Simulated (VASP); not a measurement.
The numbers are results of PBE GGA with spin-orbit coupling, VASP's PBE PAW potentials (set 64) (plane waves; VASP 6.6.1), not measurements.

VASP ran on this input.

**INCAR**
```
SYSTEM = Fe3Si
LASPH = .True.   ! aspherical one-centre terms
LORBIT = 11
ICHARG = 11   ! fixed density
LCHARG = .False.
LORBMOM = .True.
ISYM = 2
LREAL = .False.
ALGO = Normal
GGA_COMPAT = .False.
LMAXMIX = 4   ! l cut-off of mixed one-centre charges
LSORBIT = .True.
LWAVE = .False.
ISMEAR = -5   ! tetrahedra, Bloechl
PREC = Accurate
NELM = 100
ENCUT = 400
GGA = PE
EDIFF = 1E-7   ! SCF stop (eV)
NBANDS = 42
SAXIS = 0 0 1
```

### POSCAR
```
Fe3Si
1
    0.0000000000     2.8001574865     2.8001574865
    2.8001574865     0.0000000000     2.8001574865
    2.8001574865     2.8001574865     0.0000000000
Fe Si
3 1
Direct
  0.7500000000   0.7500000000   0.7500000000
  0.2500000000   0.2500000000   0.2500000000
  0.5000000000   0.5000000000   0.5000000000
  0.0000000000   0.0000000000   0.0000000000
```

KPOINTS:
```
Automatic mesh
0
Gamma
11 11 11
0 0 0
```

POTCAR, in this order: Fe Si (PBE.64 set). Program: vasp_ncl. Read from the step before: CHGCAR. The INCAR's line for the spin-polarised start is left out here.

The run wrote:

OUTCAR:
```
 ion  position               nearest neighbor table
   1  0.750  0.750  0.750-   3 2.43   3 2.43   3 2.43   3 2.43   4 2.43   4 2.43   4 2.43   4 2.43
                             2 2.80   2 2.80   2 2.80   2 2.80   2 2.80   2 2.80
   2  0.250  0.250  0.250-   4 2.43   4 2.43   4 2.43   3 2.43   4 2.43   3 2.43   3 2.43   3 2.43
                             1 2.80   1 2.80   1 2.80   1 2.80   1 2.80   1 2.80
   3  0.500  0.500  0.500-   2 2.43   2 2.43   2 2.43   1 2.43   2 2.43   1 2.43   1 2.43   1 2.43
                             4 2.80   4 2.80   4 2.80   4 2.80   4 2.80   4 2.80
   4  0.000  0.000  0.000-   1 2.43   1 2.43   1 2.43   1 2.43   2 2.43   2 2.43   2 2.43   2 2.43
                             3 2.80   3 2.80   3 2.80   3 2.80   3 2.80   3 2.80
  LATTYP: Found a face centered cubic cell.
 ALAT       =     5.6003149730
 Subroutine PRICEL returns:
 Original cell was already a primitive cell.
 Subroutine GETGRP returns: Found 48 space group operations
The static configuration has the point symmetry O_h .
The dynamic configuration has the point symmetry O_h .
 Subroutine GETGRP returns: Found  8 space group operations
The overall configuration has the point symmetry C_4h.
 Subroutine INISYM returns: Found  8 space group operations
 Subroutine IBZKPT returns following result:
 Found    186 irreducible k-points:

 Following reciprocal coordinates:
            Coordinates               Weight
  0.000000  0.000000  0.000000      1.000000
...
```

### OSZICAR
```
       N       E                     dE             d eps       ncg     rms          rms(c)
DAV:   1     0.191827833737E+03    0.19183E+03   -0.99267E+03 15624   0.136E+03
DAV:   2    -0.167695213668E+02   -0.20860E+03   -0.19774E+03 15624   0.331E+02
DAV:   3    -0.310515044115E+02   -0.14282E+02   -0.12779E+02 16134   0.114E+02
DAV:   4    -0.314594934961E+02   -0.40799E+00   -0.40435E+00 19722   0.190E+01
DAV:   5    -0.314698305236E+02   -0.10337E-01   -0.10327E-01 18400   0.261E+00
DAV:   6    -0.314703035486E+02   -0.47302E-03   -0.47292E-03 20176   0.504E-01
DAV:   7    -0.314703261431E+02   -0.22595E-04   -0.22590E-04 18566   0.101E-01
DAV:   8    -0.314703275512E+02   -0.14082E-05   -0.14081E-05 18554   0.237E-02
DAV:   9    -0.314703276326E+02   -0.81358E-07   -0.81890E-07 15192   0.561E-03
   1 F= -.31470328E+02 E0= -.31470328E+02  d E =0.000000E+00  mag=     0.0000     0.0000     4.9802
```

**OUTCAR**
```



 magnetization (x)

# of ion       s       p       d       tot
------------------------------------------
    1        0.000   0.000   0.000   0.000
    2        0.000   0.000   0.000   0.000
    3        0.000   0.000   0.000   0.000
    4        0.000   0.000   0.000   0.000
--------------------------------------------------
tot          0.000   0.000   0.000   0.000

 magnetization (y)

# of ion       s       p       d       tot
------------------------------------------
    1        0.000   0.000   0.000   0.000
    2        0.000   0.000   0.000   0.000
    3        0.000   0.000   0.000   0.000
    4        0.000   0.000   0.000   0.000
--------------------------------------------------
tot          0.000   0.000   0.000   0.000

 magnetization (z)

# of ion       s       p       d       tot
------------------------------------------
    1       -0.011  -0.031   1.324   1.282
    2       -0.011  -0.031   1.324   1.282
    3       -0.002  -0.024   2.541   2.515
    4        0.002  -0.046   0.000  -0.045
--------------------------------------------------
tot         -0.023  -0.131   5.189   5.035

 orbital moment (x)

 # of ion     p       d       tot
 ----------------------------------------
  1         0.000  -0.000  -0.000
  2         0.000   0.000   0.000
  3        -0.000   0.000   0.000
  4        -0.000   0.000  -0.000

 orbital moment (y)

 # of ion     p       d       tot
 ----------------------------------------
  1         0.000   0.000   0.000
  2         0.000   0.000   0.000
  3         0.000   0.000   0.000
  4        -0.000   0.000  -0.000

 orbital moment (z)

 # of ion     p       d       tot
 ----------------------------------------
  1         0.000   0.022   0.022
  2         0.000   0.022   0.022
  3        -0.000   0.045   0.044
  4         0.000   0.000   0.000

 Ion:    1  E_soc:     -0.0117297

 Ion:    2  E_soc:     -0.0117297

 Ion:    3  E_soc:     -0.0109563

 Ion:    4  E_soc:     -0.0004705
```
(Selected blocks of OUTCAR.)

The density is held fixed in this step, so its total energy isn't a self-consistent one and its stress isn't usable. Differences of such energies between spin axes, at the same density and settings, estimate the magnetic anisotropy (force theorem). Moments are given in the frame of SAXIS. The run has a spin-polarised start.

The structure comes from a computed database's Fe3Si entry (Fm-3m); how it stands against other phases isn't given here. It was relaxed first.
